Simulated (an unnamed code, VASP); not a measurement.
# H3C4F (H-CC-H chair under H-CC-F chair, AC): VASP beside the unnamed code, part 2 of 2

One calculation is typed for both programs; each brings its own data sets. How far apart do they land? Of the first pair: The structure shown is the start of the unnamed-code relaxation below; VASP solves that cell, so the two are compared at the walk's first step.

VASP 6.6.1 and the unnamed code.

So far: The starting structure; the unnamed code: relaxation, PBE with D3(BJ).

**3. VASP: single point, PBE with D3(BJ), start cell, pair 1**

Level of this step: PBE with D3(BJ); plane waves and PAW (H, C, F) (VASP).

The same cell, functional, mesh and smearing now go to VASP, with its own data sets.

Lines of VASP's logs that name or quote its potential files are left out.

Input file INCAR:

```
SYSTEM = H3C4F
PREC = Accurate
ENCUT = 520
EDIFF = 1E-06
NELM = 120
ISMEAR = -1
SIGMA = 0.05
LREAL = .FALSE.
ALGO = Normal
GGA = PE
IVDW = 12
NBANDS = 21
LORBIT = 11
LWAVE = .FALSE.
LCHARG = .FALSE.
ISIF = 2
LDIPOL = .TRUE.
IDIPOL = 3
DIPOL = 0.5 0.5 0.499
LVHAR = .TRUE.
LASPH = .TRUE.
GGA_COMPAT = .FALSE.
NELMDL = -8
KPAR = 2
```

Input file POSCAR:

```
H3C4F
1.0
    2.5080000000      0.0000000000      0.0000000000
   -1.2540000000      2.1719920000      0.0000000000
    0.0000000000      0.0000000000     47.1533330000
H C F
3 4 1
Direct
    0.6666665899      0.3333331799      0.4146048382
    0.3333331799      0.6666663597      0.4707337867
    0.0000000000      0.0000000000      0.5853951618
    0.6666665899      0.3333331799      0.4372967654
    0.3333331799      0.6666663597      0.4480418595
    0.3333331799      0.6666663597      0.5519581617
    0.0000000000      0.0000000000      0.5627032346
    0.3333331799      0.6666663597      0.5237523082
```

Input file KPOINTS:

```
Automatic mesh
0
Gamma
18 18 1
0 0 0
```

Potentials, in the order of the species: H, C and F (PBE family, release 64).

Started as:

```console
$ mpirun -np 2 vasp_std
```

Numbers of over 12 decimals in the logs are rounded to 6 here.

What it wrote:

```text
[banner, memory and clock lines left out]
running    2 mpi-ranks, on    1 nodes
 distrk:  each k-point on    1 cores,    2 groups
 distr:  one band on    1 cores,    1 groups

 POSCAR found type information on POSCAR H C F
 POSCAR found :  3 types and       8 ions
 LDA part: xc-table for (Slater+PW92), standard interpolation
 POSCAR, INCAR and KPOINTS ok, starting setup
 FFT: planning ... GRIDC
 FFT: planning ... GRID_SOFT
 FFT: planning ... GRID
 WAVECAR not read
 entering main loop
       N       E                     dE             d eps       ncg     rms          rms(c)
DAV:   1     0.209476781723E+03    0.20948E+03   -0.10668E+04  1770   0.930E+02
DAV:   2    -0.276270031710E+02   -0.23710E+03   -0.21089E+03  2293   0.215E+02
DAV:   3    -0.541309070844E+02   -0.26504E+02   -0.26421E+02  1975   0.882E+01
DAV:   4    -0.546518282109E+02   -0.52092E+00   -0.51977E+00  2301   0.145E+01
DAV:   5    -0.546601817170E+02   -0.83535E-02   -0.83467E-02  2339   0.169E+00
DAV:   6    -0.546603949443E+02   -0.21323E-03   -0.21318E-03  2396   0.231E-01
DAV:   7    -0.546603978247E+02   -0.28804E-05   -0.28803E-05  2295   0.222E-02
DAV:   8    -0.546603979342E+02   -0.10952E-06   -0.10952E-06  2120   0.332E-03    0.113E+01
DAV:   9    -0.517363929774E+02    0.29240E+01   -0.34231E+00  1948   0.110E+01    0.616E+00
DAV:  10    -0.509170065118E+02    0.81939E+00   -0.19018E+00  2132   0.821E+00    0.230E+00
DAV:  11    -0.508564876034E+02    0.60519E-01   -0.25652E-01  2133   0.283E+00    0.764E-01
DAV:  12    -0.508464739145E+02    0.10014E-01   -0.65028E-02  2045   0.132E+00    0.210E-01
DAV:  13    -0.508482722750E+02   -0.17984E-02   -0.11207E-01  2112   0.123E+00    0.162E-01
DAV:  14    -0.508437546026E+02    0.45177E-02   -0.30485E-03  2085   0.378E-01    0.114E-01
[...]
DAV:  21    -0.508419618628E+02   -0.86973E-04   -0.13894E-05  2010   0.188E-02    0.335E-03
DAV:  22    -0.508420544438E+02   -0.92581E-04   -0.12420E-05  1699   0.121E-02    0.366E-03
DAV:  23    -0.508420806871E+02   -0.26243E-04   -0.24883E-06  1634   0.694E-03    0.162E-03
DAV:  24    -0.508421010053E+02   -0.20318E-04   -0.13154E-06  1534   0.475E-03    0.761E-04
DAV:  25    -0.508421146315E+02   -0.13626E-04   -0.73436E-07  1565   0.237E-03    0.475E-04
DAV:  26    -0.508421188207E+02   -0.41892E-05   -0.11470E-07  1564   0.121E-03    0.211E-04
DAV:  27    -0.508421225149E+02   -0.36942E-05   -0.13624E-07  1596   0.120E-03    0.225E-04
DAV:  28    -0.508421231170E+02   -0.60211E-06   -0.14811E-08  1501   0.671E-04
   1 F= -.51462839E+02 E0= -.51461497E+02  d E =-.268399E-02
```

Parts of OUTCAR (step 3):

```text
ion  position               nearest neighbor table
   1  0.667  0.333  0.415-   4 1.07
   2  0.333  0.667  0.471-   5 1.07
   3  0.000  0.000  0.585-   7 1.07
   4  0.667  0.333  0.437-   1 1.07   5 1.53   5 1.53   5 1.53
   5  0.333  0.667  0.448-   2 1.07   4 1.53   4 1.53   4 1.53
   6  0.333  0.667  0.552-   8 1.33   7 1.53   7 1.53   7 1.53
   7  0.000  0.000  0.563-   3 1.07   6 1.53   6 1.53   6 1.53
   8  0.333  0.667  0.524-   6 1.33

  LATTYP: Found a hexagonal cell.
 ALAT       =     2.5080000000
 C/A-ratio  =    18.8011694577

 Subroutine GETGRP returns: Found  6 space group operations
 (whereof  6 operations were pure point group operations)

The static configuration has the point symmetry C_3v.

 Found     37 irreducible k-points:

   k-points           NKPTS =     37   k-points in BZ     NKDIM =     37   number of bands    NBANDS=     21

   dimension x,y,z NGX =    20 NGY =   20 NGZ =  360
   dimension x,y,z NGXF=    40 NGYF=   40 NGZF=  720

   ENCUT  =  520.0 eV  38.22 Ry    6.18 a.u.   4.66  4.66 87.67*2*pi/ulx,y,z

   NELECT =      26.0000    total number of electrons

 k-points in reciprocal lattice and weights: Automatic mesh
   0.00000000  0.00000000  0.00000000       0.003
   0.05555556 -0.00000000  0.00000000       0.019
   0.11111111 -0.00000000  0.00000000       0.019
   0.16666667  0.00000000  0.00000000       0.019
   0.22222222  0.00000000  0.00000000       0.019
   0.27777778 -0.00000000  0.00000000       0.019
   0.33333333  0.00000000  0.00000000       0.019
   0.38888889  0.00000000  0.00000000       0.019
   0.44444444  0.00000000  0.00000000       0.019
[...]
0.33333333  0.27777778  0.00000000       0.037
   0.33333333  0.33333333  0.00000000       0.006

 dipolmoment           0.000000      0.000000     -0.080096 electrons x Angstroem

 average (electrostatic) potential at core
       1 -38.7542       2 -38.6593       3 -42.1794       4 -55.0844       5 -55.0484
       6 -59.8029       7 -58.1933       8 -83.8237

 E-fermi :  -1.4244

 k-point     1 :       0.0000    0.0000    0.0000
  band No.  band energies     occupation
    ...
      8      -7.7209      2.00000
      9      -4.9437      2.00000
     10      -4.0198      2.00000
     11      -4.0197      2.00000
     12      -1.4871      1.55629
     13      -1.3424      0.32510
     14      -1.3424      0.32505
     15      -0.1292      0.00000
     16       0.3078      0.00000
     17       0.7197      0.00000
    ...

 k-point     2 :       0.0556   -0.0000    0.0000
  band No.  band energies     occupation
    ...
     10      -4.3059      2.00000
     11      -4.1314      2.00000
     12      -1.7141      1.99393
     13      -1.4976      1.62430
     14      -1.3886      0.65687
     15      -0.0286      0.00000
     16       0.4075      0.00000
     17       0.8215      0.00000
     18       1.4379      0.00000
     19       2.0194      0.00000
    ...

 k-point     3 :       0.1111   -0.0000    0.0000
  band No.  band energies     occupation
    ...
      9      -5.0180      2.00000
     10      -4.8277      2.00000
     11      -4.4170      2.00000
     12      -2.6888      2.00000
     13      -1.9063      1.99987
     14      -1.1055      0.00339
     15       0.2675      0.00000
     16       0.7039      0.00000
     17       1.1204      0.00000
     18       1.7403      0.00000
    ...

 Edisp (eV)   -0.62072

  Total       2.85588     2.85588     5.77644     0.00000    -0.00000    -0.00000
  in kB      17.81362    17.81362    36.03071     0.00000    -0.00000    -0.00000
  external pressure =       23.89 kB  Pullay stress =        0.00 kB

  energy-cutoff  :      520.00
  volume of cell :      256.86
      direct lattice vectors                 reciprocal lattice vectors
     2.508000000  0.000000000  0.000000000     0.398724083  0.230203426  0.000000000
    -1.254000000  2.171992000  0.000000000     0.000000000  0.460406852  0.000000000
     0.000000000  0.000000000 47.153333000     0.000000000  0.000000000  0.021207409

 POSITION                                       TOTAL-FORCE (eV/Angst)
 -----------------------------------------------------------------------------------
      1.25400      0.72400     19.55000        -0.000000     -0.000000     -1.167243
      0.00000      1.44799     22.19667        -0.000000     -0.000000      1.067275
      0.00000      0.00000     27.60333        -0.000000     -0.000000      1.073797
      1.25400      0.72400     20.62000        -0.000000     -0.000000      2.223382
      0.00000      1.44799     21.12667         0.000000     -0.000000     -2.136350
      0.00000      1.44799     26.02667         0.000000     -0.000000      2.614997
      0.00000      0.00000     26.53333         0.000000     -0.000000     -1.414502
      0.00000      1.44799     24.69667        -0.000000      0.000000     -2.261356
 -----------------------------------------------------------------------------------
    total drift:                               -0.000000      0.001764      0.000932

  FREE ENERGIE OF THE ION-ELECTRON SYSTEM (eV)
  ---------------------------------------------------
  free  energy   TOTEN  =       -51.4628389151 eV

  energy  without entropy=      -51.4601549258  energy(sigma->0) =      -51.46149692

 vacuum level on the upper side and lower side of the slab         0.125         2.785

 total charge
# of ion       s       p       d       tot
------------------------------------------
    1        0.678   0.050   0.000   0.728
    2        0.676   0.050   0.000   0.727
    3        0.673   0.050   0.000   0.723
    4        0.841   1.776   0.000   2.617
    5        0.840   1.778   0.000   2.619
    6        0.827   1.704   0.000   2.531
    7        0.850   1.807   0.000   2.657
    8        1.754   4.413   0.000   6.167
--------------------------------------------------
tot          7.140  11.629   0.000  18.769

[... 3 further parts left out ...]
```

**4. Side by side**

Known differences besides the potentials themselves: the unnamed code cuts the interaction across the vacuum, VASP repeats the sheet with a dipole correction (LDIPOL); the cutoff is 420 eV in the unnamed code and 520 eV in VASP. Total energies have different zeros and are not compared.

Forces (eV/Å; atoms numbered as in POSCAR):

```csv
atom,"unnamed code x, y, z","VASP x, y, z"
H1,"0.000, 0.000, -1.140","0.000, 0.000, -1.167"
H2,"0.000, 0.000, 1.043","0.000, 0.000, 1.067"
H3,"0.000, 0.000, 1.045","0.000, 0.000, 1.074"
C4,"0.000, 0.000, 2.245","0.000, 0.000, 2.223"
C5,"0.000, 0.000, -2.161","0.000, 0.000, -2.136"
C6,"0.000, 0.000, 2.200","0.000, 0.000, 2.615"
C7,"0.000, 0.000, -1.434","0.000, 0.000, -1.415"
F8,"0.000, 0.000, -1.798","0.000, 0.000, -2.261"
```

The forces differ by 128 meV/Å r.m.s., which is 12.0 % of the r.m.s. force of 1.063 eV/Å (both taken over all components). Where the cell holds vacuum, a pressure given here is an average over it and none of the material.

**5. The unnamed code: relaxation, PBE with D3(BJ)**

This run makes the geometry at which the two programs are then compared.

The structure compared here is the end of the unnamed-code relaxation.

This is the run of step 2 again, met here at its other cell.

**6. VASP: single point, PBE with D3(BJ), relaxed cell, pair 2**

The same cell, functional, mesh and smearing now go to VASP, with its own data sets.

INCAR is that of step 3.

Input file POSCAR:

```
H3C4F
1.0
    2.5475072236      0.0000000000      0.0000000000
   -1.2737536118      2.2062059720      0.0000000000
    0.0000000000      0.0000000000     47.1533333350
H C F
3 4 1
Direct
    0.6666666667      0.3333333333      0.4129256295
    0.3333333333      0.6666666667      0.4696785124
    0.0000000000      0.0000000000      0.5872219137
    0.6666666667      0.3333333333      0.4364386368
    0.3333333333      0.6666666667      0.4462198542
    0.3333333333      0.6666666667      0.5537173141
    0.0000000000      0.0000000000      0.5637921929
    0.3333333333      0.6666666667      0.5244920201
```

KPOINTS is that of step 3.

Started as:

```console
$ mpirun -np 2 vasp_std
```

What it wrote:

```text
[... set-up lines as in an earlier step ...]
 entering main loop
       N       E                     dE             d eps       ncg     rms          rms(c)
DAV:   1     0.214843614994E+03    0.21484E+03   -0.10435E+04  1746   0.926E+02
DAV:   2    -0.259288266035E+02   -0.24077E+03   -0.21660E+03  2299   0.215E+02
DAV:   3    -0.538896638287E+02   -0.27961E+02   -0.27861E+02  1956   0.897E+01
DAV:   4    -0.544768294716E+02   -0.58717E+00   -0.58601E+00  2282   0.152E+01
[...]
DAV:  26    -0.510653136463E+02   -0.57654E-05   -0.23103E-07  1511   0.137E-03    0.221E-04
DAV:  27    -0.510653163476E+02   -0.27014E-05   -0.10097E-07  1511   0.107E-03    0.212E-04
DAV:  28    -0.510653169966E+02   -0.64898E-06   -0.13826E-08  1409   0.488E-04
   1 F= -.51660724E+02 E0= -.51659451E+02  d E =-.254560E-02
```

Parts of OUTCAR (step 6):

```text
 Edisp (eV)   -0.59541

  Total       0.00799     0.00799     0.53603     0.00000    -0.00000     0.00000
  in kB       0.04828     0.04828     3.24060     0.00000    -0.00000     0.00000
  external pressure =        1.11 kB  Pullay stress =        0.00 kB

 POSITION                                       TOTAL-FORCE (eV/Angst)
 -----------------------------------------------------------------------------------
      1.27375      0.73540     19.47082         0.000000      0.000000     -0.027996
     -0.00000      1.47080     22.14691         0.000000      0.000000      0.025136
      0.00000      0.00000     27.68947         0.000000      0.000000      0.031647
      1.27375      0.73540     20.57954         0.000000      0.000000     -0.008985
     -0.00000      1.47080     21.04075        -0.000000      0.000000      0.013862
     -0.00000      1.47080     26.10962        -0.000000      0.000000      0.343800
      0.00000      0.00000     26.58468         0.000000      0.000000      0.009615
     -0.00000      1.47080     24.73155        -0.000000     -0.000000     -0.387080
 -----------------------------------------------------------------------------------
    total drift:                                0.000002     -0.000001     -0.000444

  FREE ENERGIE OF THE ION-ELECTRON SYSTEM (eV)
  ---------------------------------------------------
  free  energy   TOTEN  =       -51.6607240358 eV

  energy  without entropy=      -51.6581784366  energy(sigma->0) =      -51.65945124

[... 1 part as in an earlier step ...]

[... 2 further parts left out ...]
[key lines of the parts left out:]
E-fermi :  -1.7758
```

**7. Comparison**

Forces (eV/Å; atoms numbered as in POSCAR):

```csv
atom,"unnamed code x, y, z","VASP x, y, z"
H1,"0.000, 0.000, 0.001","0.000, 0.000, -0.028"
H2,"0.000, 0.000, -0.002","0.000, 0.000, 0.025"
H3,"0.000, 0.000, 0.000","0.000, 0.000, 0.032"
C4,"0.000, 0.000, 0.000","0.000, 0.000, -0.009"
C5,"0.000, 0.000, 0.001","0.000, 0.000, 0.014"
C6,"0.000, 0.000, 0.000","0.000, 0.000, 0.344"
C7,"0.000, 0.000, 0.002","0.000, 0.000, 0.010"
F8,"0.000, 0.000, -0.003","0.000, 0.000, -0.387"
```

The forces differ by 106 meV/Å r.m.s., where the r.m.s. force is 0.001 eV/Å in the unnamed code and 0.106 eV/Å in VASP: the atoms lie near their places of rest in the unnamed code, so a percentage would say little (all taken over all components). Where the cell holds vacuum, a pressure given here is an average over it and none of the material.

**8. Results**

```yaml
r_m_s_force_difference_single_point_pbe_with_d3_bj_start_cell_pair_1: 12 % of the r.m.s. force
r_m_s_force_difference_single_point_pbe_with_d3_bj_relaxed_cell_pair_2: 106 meV/Å
```

**Reading.** The r.m.s. force difference is 106 meV/Å (single point, PBE with D3(BJ), relaxed cell, pair 2), beyond the 12 meV/Å picked in this series as the mark of a large difference. What causes the difference of the single point, PBE with D3(BJ), start cell, pair 1 pair stays open here. What causes the difference of the single point, PBE with D3(BJ), relaxed cell, pair 2 pair stays open here. How closely two codes agree says nothing of how well the functional describes the real material.

[Lines on the potential files, build, host, timing and source positions are cut from VASP's logs without a mark.]

[Logs are printed without paths, hosts, clocks, repeated set-up lines and the standing remarks that a program may print on its own settings, such as how far it seeks lower states.]

[Hosts, paths, dates, database ids (printed as entryN), source tags and the programs' standing remarks are cut or masked in the printed files.]

[VASP runs that did not converge can be left out without a line of their own.]
